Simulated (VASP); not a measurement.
Data:

```
ZrC
1.0
    0.00000     2.39700     2.39700
    2.39700     0.00000     2.39700
    2.39700     2.39700     0.00000
Zr C
1 1
Direct
  0.98540   0.01460   0.03546
  0.50000   0.50000   0.50000
```

Method: PBE GGA, VASP's PBE PAW potentials (set 64) (plane waves; VASP). Numerical set-up: 520 eV cut-off, 10×10×10 Γ-centred mesh, first-order Methfessel-Paxton smearing of 0.10 eV, potentials Zr_sv C.

The ions are relaxed. Predict the relaxed structure.

```
ZrC
1.0
    0.00000     2.39700     2.39700
    2.39700     0.00000     2.39700
    2.39700     2.39700     0.00000
Zr C
1 1
Direct
  0.99291   0.00709   0.01765
  0.49249   0.50751   0.51781
```
Space group Fm-3m (225), at a tolerance of 0.03 Å.

How much energy does the relaxation gain?

The energy (σ→0) changes by -21.1 meV/atom, in 5 ionic steps.

The compound is ZrC in the rock salt structure. In the starting cell atoms are displaced from their ideal sites. This run relaxes the ions in a fixed cell. Symmetry was kept, so distortions that lower it aren't found.
